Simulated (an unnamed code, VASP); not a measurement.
Two plane-wave programs on ZnHgO2

```
CELL_PARAMETERS angstrom
1.68550 0.97312 5.92970
-1.68550 0.97312 5.92970
0.00000 -1.94625 5.92970
ATOMIC_POSITIONS crystal
Zn 0.99904 0.99904 0.99904
Hg 0.49213 0.49213 0.49213
O 0.36750 0.36750 0.36750
O 0.89132 0.89132 0.89132
```

Change from the starting cell: biaxial_xy strain +1.2%.

Alike in both runs: task single point; functional r2SCAN; k mesh 10 × 10 × 10; occupations fermi-dirac, width 0.02 eV; no spin polarisation.

|  | VASP | unnamed code |
| --- | --- | --- |
| version | VASP 6.6.1 | unnamed code |
| potentials or method | VASP PAW PBE potentials, release 64 (Zn, Hg, O) | plane waves, PAW |
| plane-wave cutoff (eV) | 520 | 500 |
| valence electrons in the cell | 36 | 44 |

The unnamed code gave:

* pressure (GPa): -2.4
* largest component of the traceless stress (GPa): 0.16
* rms of the force components (eV/Å): 0.000

Question: Estimate VASP's values.

Answer: Pressure (GPa): -1.2; largest component of the traceless stress (GPa): 0.47; rms of the force components (eV/Å): 0.025.

Atom by atom the forces differ by 0.025 eV/Å (rms over components). The two sets of potentials don't hold the same shells in valence.

Caveats: the PAW data sets were made with another functional, which shifts forces and pressure a little (VASP). Spin-orbit coupling is left out, which matters for the levels of Hg.

Time and hardware:

|  | VASP | unnamed code |
| --- | --- | --- |
| wall time | not given | 24 s |
| run on | 1 core | 4 threads |
| processor | Intel Xeon 6975P-C (Granite Rapids) | not recorded |
| launch command | `mpirun -np 1 vasp_std > vasp.out` | `dft run input.yaml --threads 4 --pin off --max-ram 3686MiB --backend cpu --events-out ev --progress --plain --runs-dir out` |

Each run was timed once on a shared host, so it is rough. A time includes anything else that the run computed. The unnamed code was a development build. These times show the scale of the cost.
